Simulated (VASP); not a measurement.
These are PW91 GGA, VASP's PBE PAW potentials (set 64) (plane waves; VASP 6.6.1) values and carry that method's errors.

A VASP calculation is set up with these files.

File POSCAR:
```
Na2S
1
    0.0000000000     3.2799309307     3.2799309307
    3.2799309307     0.0000000000     3.2799309307
    3.2799309307     3.2799309307     0.0000000000
Na S
2 1
Direct
  0.2500000000   0.2500000000   0.2500000000
  0.7500000000   0.7500000000   0.7500000000
  0.0000000000   0.0000000000   0.0000000000
```

File KPOINTS:
```
Automatic mesh
0
Gamma
 7 7 7
```

### INCAR
```
# general
SYSTEM = Na2S
PREC   = Accurate
ENCUT  = 520   # plane-wave cut-off (eV)
LREAL  = .False.   # projection in real space or not
LASPH  = .True.   # aspherical one-centre terms

# electronic loop
EDIFF  = 1E-7   # SCF stop (eV)
NELM   = 100   # most electronic steps
ALGO   = Normal   # blocked Davidson

# smearing
ISMEAR = -5   # tetrahedra, Bloechl

# functional
GGA    = 91   # PW91

# ions
ISIF   = 2   # forces and stress, cell fixed

# output
LWAVE  = .False.
LCHARG = .True.
LORBIT = 11   # lm-projected
NEDOS  = 601   # DOS grid

# other
LEFG   = .True.
```

POTCAR, in this order: Na_pv S (PBE.64 set). Program: vasp_std.

Output

### OSZICAR
```
       N       E                     dE             d eps       ncg     rms          rms(c)
DAV:   1     0.142074006215E+03    0.14207E+03   -0.10552E+04   560   0.149E+03
DAV:   2     0.970305746386E+00   -0.14110E+03   -0.13901E+03   602   0.362E+02
DAV:   3    -0.107020880215E+02   -0.11672E+02   -0.11612E+02   680   0.102E+02
DAV:   4    -0.109283282095E+02   -0.22624E+00   -0.22602E+00   668   0.151E+01
DAV:   5    -0.109331943187E+02   -0.48661E-02   -0.48659E-02   750   0.222E+00    0.363E+00
DAV:   6    -0.101030410573E+02    0.83015E+00   -0.18558E+00   600   0.651E+00    0.291E+00
DAV:   7    -0.100478433314E+02    0.55198E-01   -0.23546E-01   604   0.252E+00    0.194E+00
DAV:   8    -0.100540516722E+02   -0.62083E-02   -0.16749E-02   602   0.129E+00    0.577E-01
DAV:   9    -0.100539198814E+02    0.13179E-03   -0.92543E-04   734   0.246E-01    0.364E-01
DAV:  10    -0.100553742999E+02   -0.14544E-02   -0.26061E-03   584   0.337E-01    0.110E-01
DAV:  11    -0.100553819669E+02   -0.76671E-05   -0.62617E-05   692   0.879E-02    0.243E-02
DAV:  12    -0.100554083019E+02   -0.26335E-04   -0.37643E-05   596   0.392E-02    0.219E-02
DAV:  13    -0.100554075487E+02    0.75317E-06   -0.48875E-06   662   0.136E-02    0.428E-03
DAV:  14    -0.100554074515E+02    0.97278E-07   -0.62893E-07   590   0.447E-03
   1 F= -.10055407E+02 E0= -.10055407E+02  d E =0.000000E+00
```

### OUTCAR
```
------------------------ aborting loop because EDIFF is reached ----------------------------------------
  FORCE on cell =-STRESS in cart. coord.  units (eV):
  Direction    XX          YY          ZZ          XY          YZ          ZX
  --------------------------------------------------------------------------------------
  Total        0.0614485      0.0614485      0.0614485      0.0000000      0.0000000      0.0000000
  in kB        1.3950760      1.3950760      1.3950760      0.0000000      0.0000000      0.0000000
  external PRESSURE =       1.3950760 kB  Pullay stress =       0.0000000 kB
  volume of cell :       70.57
      direct lattice vectors                 reciprocal lattice vectors
     0.000000000  3.279930931  3.279930931    -0.152442234  0.152442234  0.152442234
     3.279930931  0.000000000  3.279930931     0.152442234 -0.152442234  0.152442234
     3.279930931  3.279930931  0.000000000     0.152442234  0.152442234 -0.152442234
 POSITION                                       TOTAL-FORCE (eV/Angst)
 -----------------------------------------------------------------------------------
      1.63997      1.63997      1.63997        -0.000000     -0.000000     -0.000000
      4.91990      4.91990      4.91990         0.000000      0.000000      0.000000
      0.00000      0.00000      0.00000        -0.000000     -0.000000     -0.000000
 -----------------------------------------------------------------------------------
    total drift:                                0.000000      0.000000      0.000000
  FREE ENERGIE OF THE ION-ELECTRON SYSTEM (eV)
  ---------------------------------------------------
  free  energy   TOTEN  =       -10.0554074515 eV

  energy  without entropy=      -10.0554074515  energy(sigma->0) =      -10.05540745

 total charge

# of ion       s       p       d       tot
------------------------------------------
    1        0.065   5.987   0.000   6.052
    2        0.065   5.987   0.000   6.052
    3        1.312   2.430   0.000   3.742
--------------------------------------------------
tot          1.441  14.405   0.000  15.847

 Electric field gradients after diagonalization (V/A^2)
 (convention: |V_zz| > |V_xx| > |V_yy|)
----------------------------------------------------------------------
 ion       V_xx      V_yy      V_zz     asymmetry (V_yy - V_xx)/ V_zz
----------------------------------------------------------------------
   1      -0.002    -0.002     0.005       0.000
   2      -0.002    -0.002     0.005       0.000
   3       0.000     0.000    -0.000       0.000
```
(Selected blocks of OUTCAR.)

File OUTCAR:
```
 val. band max:        0.1064854096   @ k =   0.0000   0.0000   0.0000

 cond. band min:       2.5753135360   @ k =   0.0000   0.0000   0.0000


 Fermi energy:         0.1092725990

 k-point     1 :       0.0000    0.0000    0.0000
  band No.  band energies     occupation
      1     -22.2251      2.00000
      2     -22.2251      2.00000
      3     -22.2251      2.00000
      4     -22.1736      2.00000
      5     -22.1736      2.00000
      6     -22.1736      2.00000
      7     -10.0064      2.00000
      8       0.1065      2.00000
      9       0.1065      2.00000
     10       0.1065      2.00000
     11       2.5753      0.00000
     12       7.8249      0.00000
     13       7.8249      0.00000
     14       7.8249      0.00000

 k-point     2 :       0.1429    0.0000    0.0000
  band No.  band energies     occupation
      1     -22.2235      2.00000
      2     -22.2227      2.00000
      3     -22.2227      2.00000
      4     -22.1774      2.00000
      5     -22.1763      2.00000
      6     -22.1763      2.00000
      7      -9.9629      2.00000
      8      -0.3486      2.00000
      9       0.0805      2.00000
     10       0.0805      2.00000
     11       3.1659      0.00000
     12       7.5381      0.00000
     13       7.9278      0.00000
     14       7.9278      0.00000

 k-point     3 :       0.2857    0.0000    0.0000
  band No.  band energies     occupation
      1     -22.2186      2.00000
      2     -22.2160      2.00000
      3     -22.2160      2.00000
      4     -22.1872      2.00000
      5     -22.1838      2.00000
      6     -22.1838      2.00000
      7      -9.8626      2.00000
      8      -1.0407      2.00000
      9       0.0243      2.00000
     10       0.0243      2.00000
     11       4.1534      0.00000
     12       6.9946      0.00000
     13       7.6318      0.00000
     14       7.6319      0.00000

 k-point     4 :       0.4286    0.0000    0.0000
  band No.  band energies     occupation
...
```

The compound is Na2S in the antifluorite structure. It was relaxed first.
